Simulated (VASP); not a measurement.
A VASP calculation is set up with these files.

File POSCAR:
```
MgTe
1.0
  0.0000000000   3.1995754948   3.1995754948
  3.1995754948   0.0000000000   3.1995754948
  3.1995754948   3.1995754948   0.0000000000
Mg Te
1 1
Cart
  0.0000000000   0.0000000000   0.0000000000
  1.5997877474   1.5997877474   1.5997877474
```

File KPOINTS:
```
K-points
0
G
7 7 7
0 0 0
```

INCAR:
```
# general
SYSTEM   = MgTe
PREC     = Accurate
ENCUT    = 520
LREAL    = .False.   # projection in real space or not
LASPH    = .True.   # aspherical one-centre terms

# electronic loop
EDIFF    = 1E-7   # SCF stop (eV)
NELM     = 100   # most electronic steps
ALGO     = Normal   # blocked Davidson
LMAXMIX  = 4   # l cut-off of mixed one-centre charges

# smearing
ISMEAR   = 0
SIGMA    = 0.05   # width (eV)

# functional
GGA      = MK
LUSE_VDW = .True.
AGGAC    = 0.0
PARAM1   = 0.1234
PARAM2   = 1.0

# ions
ISIF     = 2   # forces and stress, cell fixed

# output
LWAVE    = .False.
LCHARG   = .False.
```

POTCAR, in this order: Mg Te (PBE.64 set). Program: vasp_std.

Task: Translate this optB86b-vdW calculation to Quantum ESPRESSO's pw.x.

Result: One equivalent input (not run):
```
&CONTROL
  calculation = 'scf'
  pseudo_dir = './pseudo'
  outdir = './out'
  tprnfor = .true.
  tstress = .true.
/
&SYSTEM
  ibrav = 0
  nat = 2
  ntyp = 2
  ecutwfc = 84
  occupations = 'smearing'
  smearing = 'gaussian'
  degauss = 0.003675
  input_dft = 'vdw-df-ob86'
/
&ELECTRONS
  conv_thr = 7.3e-09
  electron_maxstep = 100
/
ATOMIC_SPECIES
  Mg 24.305 Mg.upf
  Te 127.600 Te.upf
CELL_PARAMETERS angstrom
     0.0000000    3.1995755    3.1995755
     3.1995755    0.0000000    3.1995755
     3.1995755    3.1995755    0.0000000
ATOMIC_POSITIONS crystal
  Mg   0.0000000  0.0000000  0.0000000
  Te   0.2500000  0.2500000  0.2500000
K_POINTS automatic
  7 7 7 0 0 0
```
What does not carry over: the potentials are each code's own (VASP's PAW set, PseudoDojo norm-conserving files in pw.x), so ENCUT and ecutwfc are chosen apart and not converted; conv_thr bounds pw.x's estimated SCF error, while EDIFF bounds the energy change between steps.

The compound is MgTe in the zinc blende structure, whereas wurtzite is the usual form. This cell is one point of a volume scan, at 0.97 of the reference volume.
